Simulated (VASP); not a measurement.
# MgCdSe2: structure and properties in VASP, part 2 of 5

Aim: relax MgCdSe2, then compute properties on the relaxed cell. The cell is invented: it takes the structure of COD entry 9008673, MgSe (space group 225 there), with some of its atoms replaced by other elements, volume scaled by an estimate. It may not be a known or stable phase.

VASP 6.6.1, plane waves and PAW; the level of theory is named at each step.

So far, gap on the k-mesh (eV): step 2 (rough relaxation of the start cell) 1.04. The relaxed cell has a = 3.982, c = 19.403 Å (conventional setting).

## (3) Relaxing cell and atoms (PW91)

Level of this step: PW91; plane waves and PAW (Cd, Se, Mg); invented cell (VASP).

Properties are meant for the cell that this level of theory prefers, so cell and atoms are relaxed first (ISIF = 3) until forces and stress are small; EDIFFG sets the threshold.

INCAR

```
SYSTEM = MgCdSe2
PREC = Accurate
ENCUT = 400
EDIFF = 1E-06
NELM = 100
ISMEAR = -1
SIGMA = 0.05
LREAL = .FALSE.
ALGO = Normal
GGA = 91
NBANDS = 19
LORBIT = 11
LWAVE = .FALSE.
LCHARG = .FALSE.
KPAR = 2
IBRION = 2
NSW = 60
ISIF = 3
EDIFFG = -0.01
```

POSCAR

```
MgCdSe2
1.0
    1.9911372978      1.1495839324      6.4676377972
   -1.9911372978      1.1495839324      6.4676377972
    0.0000000000     -2.2991668615      6.4676377974
Cd Se Mg
1 2 1
Direct
    0.0000000000      0.0000000000      0.0000000000
    0.7538448702      0.7538448702      0.7538448702
    0.2461551298      0.2461551298      0.2461551298
    0.5000000000      0.5000000000      0.5000000000
```

KPOINTS

```
Automatic mesh
0
Gamma
7 7 7
0 0 0
```

PAW data sets: Cd, Se and Mg (PBE family, release 64).

The run is started by

```
> mpirun -np 2 vasp_std
```

What it wrote:

```text
[banner, memory and clock lines left out]
running    2 mpi-ranks, on    1 nodes
 distrk:  each k-point on    1 cores,    2 groups
 distr:  one band on    1 cores,    1 groups

 POSCAR found type information on POSCAR CdSeMg
 POSCAR found :  3 types and       4 ions
 [... a notice as in an earlier step ...]

 LDA part: xc-table for (Slater(with rela. corr.)+CA(PZ))
 , standard interpolation
 POSCAR, INCAR and KPOINTS ok, starting setup
 FFT: planning ... GRIDC
 FFT: planning ... GRID_SOFT
 FFT: planning ... GRID
 WAVECAR not read
 entering main loop
       N       E                     dE             d eps       ncg     rms          rms(c)
DAV:   1     0.127454217886E+03    0.12745E+03   -0.10316E+04  1688   0.970E+02
DAV:   2    -0.614856471890E+01   -0.13360E+03   -0.12879E+03  1964   0.242E+02
DAV:   3    -0.135624808652E+02   -0.74139E+01   -0.73883E+01  1952   0.571E+01
DAV:   4    -0.136127513266E+02   -0.50270E-01   -0.50256E-01  2114   0.470E+00
DAV:   5    -0.136129905219E+02   -0.23920E-03   -0.23919E-03  1928   0.321E-01    0.610E+00
DAV:   6    -0.128006776308E+02    0.81231E+00   -0.17112E+00  2018   0.129E+01    0.531E+00
DAV:   7    -0.127391490044E+02    0.61529E-01   -0.48643E-01  1938   0.398E+00    0.272E+00
DAV:   8    -0.127377569397E+02    0.13921E-02   -0.31458E-02  1887   0.200E+00    0.369E-01
DAV:   9    -0.127373046266E+02    0.45231E-03   -0.46118E-03  1986   0.779E-01    0.944E-02
DAV:  10    -0.127372972503E+02    0.73763E-05   -0.63338E-04  1840   0.232E-01    0.593E-02
DAV:  11    -0.127373239698E+02   -0.26719E-04   -0.87679E-05  1955   0.676E-02    0.132E-02
DAV:  12    -0.127373183978E+02    0.55720E-05   -0.18618E-05  1904   0.315E-02    0.576E-03
DAV:  13    -0.127373183250E+02    0.72821E-07   -0.21070E-06  1801   0.886E-03
   1 F= -.12737318E+02 E0= -.12737307E+02  d E =-.127373E+02
 curvature:   0.00 expect dE= 0.000E+00 dE for cont linesearch  0.000E+00
 trial: gam= 0.00000 g(F)=  0.105E-04 g(S)=  0.441E-03 ort = 0.000E+00 (trialstep = 0.100E+01)
 search vector abs. value=  0.452E-03
 bond charge predicted
       N       E                     dE             d eps       ncg     rms          rms(c)
DAV:   1    -0.127394504150E+02   -0.21320E-02   -0.50121E-02  1872   0.203E+00    0.315E-01
DAV:   2    -0.127378320968E+02    0.16183E-02   -0.42974E-03  1857   0.767E-01    0.114E-01
DAV:   3    -0.127376215132E+02    0.21058E-03   -0.48645E-04  1938   0.174E-01    0.926E-02
DAV:   4    -0.127375746993E+02    0.46814E-04   -0.49936E-05  1777   0.523E-02    0.171E-02
DAV:   5    -0.127375704287E+02    0.42706E-05   -0.11625E-05  1966   0.355E-02    0.686E-03
DAV:   6    -0.127375702385E+02    0.19026E-06   -0.12806E-06   957   0.107E-02
   2 F= -.12737570E+02 E0= -.12737559E+02  d E =-.251913E-03
[...]
3 F= -.12737573E+02 E0= -.12737562E+02  d E =-.254921E-03
 curvature:  -0.57 expect dE=-0.560E-04 dE for cont linesearch -0.648E-07
 trial: gam= 0.23412 g(F)=  0.814E-05 g(S)=  0.904E-04 ort =-0.718E-05 (trialstep = 0.103E+01)
 search vector abs. value=  0.120E-03
 bond charge predicted
       N       E                     dE             d eps       ncg     rms          rms(c)
DAV:   1    -0.127378035817E+02   -0.23010E-03   -0.93238E-03  1818   0.706E-01    0.821E-02
DAV:   2    -0.127376820729E+02    0.12151E-03   -0.29215E-04  1935   0.179E-01    0.412E-02
DAV:   3    -0.127376486441E+02    0.33429E-04   -0.41687E-05  1994   0.498E-02    0.242E-02
DAV:   4    -0.127376427052E+02    0.59389E-05   -0.89974E-06  1949   0.247E-02    0.571E-03
DAV:   5    -0.127376427980E+02   -0.92737E-07   -0.84381E-07   932   0.814E-03
   4 F= -.12737643E+02 E0= -.12737631E+02  d E =-.695522E-04
 trial-energy change:   -0.000070  1 .order   -0.000066   -0.000100   -0.000032
 step:   1.5047(harm=  1.5047)  dis= 0.00084  next Energy=   -12.737646 (dE=-0.729E-04)
 reached required accuracy - stopping structural energy minimisation
```

It took 70 s on 2 MPI ranks of Intel Xeon 6975P-C (Granite Rapids), shared host; peak memory 0.69 GiB.

Parts of OUTCAR (step 3):

```text
  LATTYP: Found a trigonal (rhomboedric) cell.
 ALAT       =     6.8641466791
 COS(alpha) =     0.8317096165

The static configuration has the point symmetry D_3d.

 Found     44 irreducible k-points:

   k-points           NKPTS =     44   k-points in BZ     NKDIM =     44   number of bands    NBANDS=     19

   dimension x,y,z NGX =    48 NGY =   48 NGZ =   48
   dimension x,y,z NGXF=    96 NGYF=   96 NGZF=   96

   ENCUT  =  400.0 eV  29.40 Ry    5.42 a.u.  11.19 11.19 11.19*2*pi/ulx,y,z

   NELECT =      26.0000    total number of electrons

 E-fermi :   2.9604

 k-point     1 :       0.0000    0.0000    0.0000
  band No.  band energies     occupation
    ...
      9       2.2210      2.00000
     10       2.2210      2.00000
     11       2.2595      2.00000
     12       2.2595      2.00000
     13       2.2661      2.00000
     14       3.7260      0.00000
     15       5.9816      0.00000
     16       8.2072      0.00000
     17       8.2072      0.00000
     18       9.4396      0.00000
    ...

 k-point     2 :       0.1429   -0.0000    0.0000
  band No.  band energies     occupation
    ...
      9       0.9671      2.00000
     10       1.1530      2.00000
     11       2.0054      2.00000
     12       2.0876      2.00000
     13       2.2786      2.00000
     14       5.0261      0.00000
     15       6.6357      0.00000
     16       7.5157      0.00000
     17       8.7260      0.00000
     18       9.7110      0.00000
    ...

  Total       -0.0185711     -0.0185711      0.0031611      0.0000000      0.0000000      0.0000000
  in kB       -0.3340200     -0.3340199      0.0568549      0.0000000      0.0000000      0.0000000
  external PRESSURE =      -0.2037283 kB  Pullay stress =       0.0000000 kB

  energy-cutoff  :      400.00
  volume of cell :       89.08
      direct lattice vectors                 reciprocal lattice vectors
     1.990733847  1.149351001  6.488701241     0.251163660  0.145009414  0.051371341
    -1.990733847  1.149351001  6.488701241    -0.251163660  0.145009414  0.051371341
     0.000000000 -2.298700996  6.488701240     0.000000000 -0.290018828  0.051371364

 POSITION                                       TOTAL-FORCE (eV/Angst)
 -----------------------------------------------------------------------------------
      0.00000      0.00000     19.46610         0.000000      0.000000     -0.000000
      0.00000      0.00000     14.67327        -0.000000     -0.000000     -0.004399
      0.00000      0.00000      4.79283         0.000000      0.000000      0.004399
      0.00000      0.00000      9.73305        -0.000000      0.000000     -0.000000
 -----------------------------------------------------------------------------------
    total drift:                                0.000000      0.000000     -0.000000

  FREE ENERGIE OF THE ION-ELECTRON SYSTEM (eV)
  ---------------------------------------------------
  free  energy   TOTEN  =       -12.7376427980 eV

  energy  without entropy=      -12.7376195766  energy(sigma->0) =      -12.73763119

 total charge
# of ion       s       p       d       tot
------------------------------------------
    1        0.386   0.238   9.577  10.201
    2        1.449   2.422   0.015   3.886
    3        1.449   2.422   0.015   3.886
    4        0.143   0.113   0.029   0.285
--------------------------------------------------
tot          3.427   5.194   9.635  18.257

[... 2 parts as in an earlier step ...]

[... 7 further parts left out ...]
```

Relaxation path:

| step | energy less that of the first step (eV) | largest force (eV/Å) | pressure (GPa) | volume (Å³) |
| --- | --- | --- | --- | --- |
| 1 | 0.0000 | 0.0105 | 0.15 | 88.83 |
| 2 | -0.0003 | 0.0093 | -0.03 | 89.10 |
| 3 | -0.0003 | 0.0092 | -0.06 | 89.13 |
| 4 | -0.0003 | 0.0044 | -0.02 | 89.08 |

| conventional cell, symmetrised | before | after | change |
| --- | --- | --- | --- |
| a (Å) | 3.982 | 3.981 | -0.0 % |
| b (Å) | 3.982 | 3.981 | -0.0 % |
| c (Å) | 19.403 | 19.466 | +0.3 % |
| volume (Å³/atom) | 22.21 | 22.27 | +0.3 % |

The relaxed structure:

```cif
data_structure
_symmetry_space_group_name_H-M 'P 1'
_symmetry_Int_Tables_number 1
_cell_length_a 6.8838
_cell_length_b 6.8838
_cell_length_c 6.8838
_cell_angle_alpha 33.619
_cell_angle_beta 33.619
_cell_angle_gamma 33.619
_cell_volume 89.08
loop_
_atom_site_label
_atom_site_type_symbol
_atom_site_fract_x
_atom_site_fract_y
_atom_site_fract_z
_atom_site_occupancy
Cd1 Cd 0.00000 0.00000 0.00000 1
Se2 Se 0.75379 0.75379 0.75379 1
Se3 Se 0.24621 0.24621 0.24621 1
Mg4 Mg 0.50000 0.50000 0.50000 1
```

This step gave:

| Item | Value |
| --- | --- |
| irreducible k-points | 44 |
| free energy (TOTEN) | -12.74 eV |
| Fermi energy | 2.960 eV |
| pressure | -0.02037 GPa |
| valence top at k | -0.1429, 0.1429, 0 |
| conduction bottom at k | -0.4286, -0.4286, 0.1429 |
| least direct gap at k | -0.4286, -0.4286, 0.1429 |
| SCF cycles over all ionic steps | 29 |
| gap on the k-mesh | 0.7946 eV |
| least direct gap on the k-mesh | 1.069 eV |

It ends with a largest force of 0.004 eV/Å and a pressure of -0.02 GPa.

[end of part 2 of 5]

[Lines on the potential files, build, host, timing and source positions are cut from VASP's logs without a mark.]

[Logs are printed without paths, hosts, clocks, repeated set-up lines and the standing remarks that a program may print on its own settings, such as how far it seeks lower states.]

[Hosts, paths, dates, database ids (printed as entryN), source tags and the programs' standing remarks are cut or masked in the printed files.]

[A measured line is paired with the nearest computed mode of its activity, which favours agreement.]

[In band tables of VASP the shares of atoms and orbitals are scaled to a sum of 1 inside the atoms' spheres.]
